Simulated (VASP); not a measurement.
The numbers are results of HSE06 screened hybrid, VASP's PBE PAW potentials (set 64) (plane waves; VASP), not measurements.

VASP ran on this input.

### INCAR
```
ENCUT = 300   # plane-wave cut-off (eV)
EDIFF = 1E-6   # SCF stop (eV)
PREC = Accurate
NELM = 100
LCHARG = .FALSE.
LMAXMIX = 6   # l cut-off of mixed one-centre charges
ISYM = 3
LHFCALC = .TRUE.
LASPH = .TRUE.   # aspherical one-centre terms
SIGMA = 0.01
HFSCREEN = 0.2
LREAL = .FALSE.   # projection in real space or not
ISIF = 2
ALGO = Normal   # blocked Davidson
PRECFOCK = Fast
ISMEAR = 0   # Gaussian
GGA = PE   # PBE
SYSTEM = PtSe2
LWAVE = .FALSE.
AEXX = 0.25
```

KPOINTS:
```
Automatic mesh
0
gamma
6 6 3
0.5 0.5 0.5
```

File POSCAR:
```
PtSe2
1
    3.6347860000     0.0000000000     0.0000000000
   -1.8173930000     3.1478170000     0.0000000000
    0.0000000000     0.0000000000     5.6908640000
Pt Se
1 2
Direct
  0.0000000000   0.0000000000   0.0000000000
  0.6666670000   0.3333330000   0.7746100000
  0.3333330000   0.6666670000   0.2253900000
```

POTCAR, in this order: Pt Se (PBE.64 set). Program: vasp_std.

Output

### OSZICAR
```
       N       E                     dE             d eps       ncg     rms          rms(c)
DAV:   1    -0.338527770494E+04   -0.33853E+04   -0.76843E+03  1085   0.804E+02
DAV:   2    -0.347532162285E+04   -0.90044E+02   -0.88124E+02  1284   0.193E+02
DAV:   3    -0.347822952627E+04   -0.29079E+01   -0.28872E+01  1235   0.368E+01
DAV:   4    -0.347825006806E+04   -0.20542E-01   -0.20538E-01  1263   0.338E+00
DAV:   5    -0.176899446761E+02    0.34606E+04   -0.15743E+01  1011   0.395E+01    0.144E+01
DAV:   6    -0.173167743549E+02    0.37317E+00   -0.80338E-01  1109   0.111E+01    0.899E+00
DAV:   7    -0.173023548830E+02    0.14419E-01   -0.35416E-01  1235   0.538E+00    0.525E+00
DAV:   8    -0.172643693102E+02    0.37986E-01   -0.45127E-02  1144   0.239E+00    0.290E+00
DAV:   9    -0.172573237834E+02    0.70455E-02   -0.19286E-02  1235   0.108E+00    0.165E+00
DAV:  10    -0.172544550719E+02    0.28687E-02   -0.33327E-03  1242   0.621E-01    0.964E-01
DAV:  11    -0.172536638485E+02    0.79122E-03   -0.83003E-04  1228   0.270E-01    0.565E-01
DAV:  12    -0.172533878382E+02    0.27601E-03   -0.16898E-04  1186   0.107E-01    0.323E-01
DAV:  13    -0.172533134712E+02    0.74367E-04   -0.65206E-05  1214   0.590E-02    0.186E-01
DAV:  14    -0.172532954395E+02    0.18032E-04   -0.13792E-05  1186   0.307E-02    0.109E-01
DAV:  15    -0.172532927376E+02    0.27019E-05   -0.51368E-06  1221   0.177E-02    0.637E-02
DAV:  16    -0.172532936192E+02   -0.88168E-06   -0.19224E-06   922   0.101E-02
   1 F= -.17253294E+02 E0= -.17253294E+02  d E =-.372721E-14
```

**OUTCAR**
```
------------------------ aborting loop because EDIFF is reached ----------------------------------------
  FORCE on cell =-STRESS in cart. coord.  units (eV):
  Direction    XX          YY          ZZ          XY          YZ          ZX
  --------------------------------------------------------------------------------------
  Total        2.9691456      2.9691456      2.0928699     -0.0000000      0.0000000      0.0000000
  in kB       73.0593076     73.0593070     51.4975175     -0.0000000      0.0000000      0.0000000
  external PRESSURE =      65.8720441 kB  Pullay stress =       0.0000000 kB
  volume of cell :       65.11
      direct lattice vectors                 reciprocal lattice vectors
     3.634786000  0.000000000  0.000000000     0.275119361  0.158840238  0.000000000
    -1.817393000  3.147817000  0.000000000     0.000000000  0.317680475  0.000000000
     0.000000000  0.000000000  5.690864000     0.000000000  0.000000000  0.175720242
 POSITION                                       TOTAL-FORCE (eV/Angst)
 -----------------------------------------------------------------------------------
      0.00000      0.00000      0.00000        -0.000000      0.000000      0.000000
      1.81739      1.04927      4.40820        -0.000000      0.000000     -0.623844
     -0.00000      2.09855      1.28266         0.000000      0.000000      0.623844
 -----------------------------------------------------------------------------------
    total drift:                                0.000000     -0.000000      0.000000
  FREE ENERGIE OF THE ION-ELECTRON SYSTEM (eV)
  ---------------------------------------------------
  free  energy   TOTEN  =       -17.2532936192 eV

  energy  without entropy=      -17.2532936192  energy(sigma->0) =      -17.25329362

  exchange ACFDT corr.  =         0.00000000  see jH, gK, PRB 81, 115126
```
(Selected blocks of OUTCAR.)

### OUTCAR
```
 val. band max:        4.8375115933   @ k =   0.0833   0.0833   0.1667

 cond. band min:       6.2188012151   @ k =  -0.2500  -0.1667   0.1667


 Fermi energy:         4.8872607072

 k-point     1 :       0.0833    0.0833    0.1667
  band No.  band energies     occupation
      1     -11.5163      2.00000
      2      -9.3348      2.00000
      3      -2.2323      2.00000
      4      -1.8825      2.00000
      5      -1.8114      2.00000
      6       0.0513      2.00000
      7       0.0752      2.00000
      8       1.7374      2.00000
      9       3.4954      2.00000
     10       4.1258      2.00000
     11       4.8375      2.00000
     12       7.0652      0.00000
     13       7.7090      0.00000
     14      11.7358      0.00000
     15      12.1389      0.00000

 k-point     2 :       0.2500    0.0833    0.1667
  band No.  band energies     occupation
      1     -10.7088      2.00000
      2      -9.4789      2.00000
      3      -1.9826      2.00000
      4      -1.5403      2.00000
      5      -1.4094      2.00000
      6      -0.7149      2.00000
      7      -0.0485      2.00000
      8       1.2026      2.00000
      9       2.5967      2.00000
     10       2.8871      2.00000
     11       3.6920      2.00000
     12       7.3983      0.00000
     13       7.6045      0.00000
     14      11.2330      0.00000
     15      12.9314      0.00000

 k-point     3 :      -0.0833    0.3333    0.1667
  band No.  band energies     occupation
      1     -10.7338      2.00000
      2      -9.4316      2.00000
      3      -2.2170      2.00000
      4      -1.5842      2.00000
      5      -1.1179      2.00000
      6      -0.9442      2.00000
      7       0.0044      2.00000
      8       1.0596      2.00000
      9       2.7936      2.00000
     10       3.0789      2.00000
     11       4.4317      2.00000
     12       6.3041      0.00000
     13       7.5747      0.00000
     14      10.9872      0.00000
     15      12.8069      0.00000
...
```

At this cut-off the stress carries a Pulay error, which pulls relaxed volumes low.  Unless said otherwise, spin-orbit coupling is left out, though it shifts the bands of the heavy elements here.

The band edges are the extremes on a coarse, shifted mesh that misses Γ and the zone's other high-symmetry points, so the true gap can be much smaller than they suggest; it is no guide to bulk PtSe2, which is known as a semimetal. The structure is a scaled version of a computed database's layered PtSe2 entry (P-3m1); how it stands against other phases isn't given here. The cell was not relaxed at this level and is under pressure, as the stress shows. The run is one of a series of settings (AEXX = 0.25, HFSCREEN = 0.2, ISYM = 3, LHFCALC = .TRUE., PRECFOCK = Fast, KPOINTS 6×6×3 Γ-centred mesh shifted by (0.5, 0.5, 0.5) against the base run), some of them coarse on purpose.
